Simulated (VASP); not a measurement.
**In4HgP3 (an interface model): single point with PBE**

The system is In4HgP3 (an interface model).

```
CELL_PARAMETERS angstrom
3.86785 -0.11326 -0.00904
1.83584 3.22073 0.05622
-0.03731 0.28957 15.77965
ATOMIC_POSITIONS crystal
Hg 0.58735 0.13637 0.17544
In 0.19470 0.86494 0.04237
In 0.48251 0.84964 0.31223
In 0.84407 0.20002 0.55019
In 0.23095 0.44824 0.77842
P 0.22003 0.39896 0.41488
P 0.47848 0.80464 0.65422
P 0.80755 0.15737 0.90989
```

The cell was built by a generator and needn't be a form met in nature.

* Program: VASP 6.6.1
* Task: single point
* Functional: PBE
* Potentials or basis: VASP PAW PBE potentials, release 64 (Hg, In_d, P)
* Cutoff: 520 eV
* k mesh: 4 × 4 × 1
* Occupations: fermi-dirac, width 0.1 eV
* Spin: no spin polarisation

The pressure is 0.4 GPa. The largest force is 3.102 eV/Å and the band gap on the k mesh is none (metal or under the smearing width).

Forces on the atoms (eV/Å):
```
Hg   0.914  0.837 -2.095
In   0.418 -0.625  0.123
In  -0.698 -1.869  2.375
In  -0.053 -0.092 -0.301
In  -0.310  0.012  0.385
P   -0.183  0.976  0.873
P    0.157  0.270  0.139
P   -0.244  0.491 -1.498
```

Stress tensor (GPa, compression positive):
```
 0.05 -0.34 -0.90
-0.34  1.04 -0.04
-0.90 -0.04  0.06
```

Levels at points of the mesh, in eV from the Fermi level:
| k point | band 38 | band 39 | band 40 | band 41 | band 42 | band 43 |
| --- | --- | --- | --- | --- | --- | --- |
| (0.00, 0.00, 0.00) | 0.44 | 0.45 | 0.94 | 2.48 | 2.52 | 3.82 |
| (0.50, 0.00, 0.00) | -1.00 | -0.71 | -0.41 | 0.07 | 0.42 | 1.46 |
| (0.00, 0.50, 0.00) | -1.26 | -0.87 | -0.64 | -0.28 | 0.12 | 1.66 |
| (0.50, 0.50, 0.00) | -1.30 | -0.92 | -0.57 | -0.44 | -0.26 | 1.74 |

Run time: 78 s on 1 thread of Intel(R) Xeon(R) 6975P-C (Granite Rapids), with other jobs on the host, peak memory 0.35 GiB.

Caveat: the k mesh is coarse (spacing up to 0.48 Å⁻¹), so the values aren't converged. The run has no spin-orbit coupling, so splittings on Hg are missing.
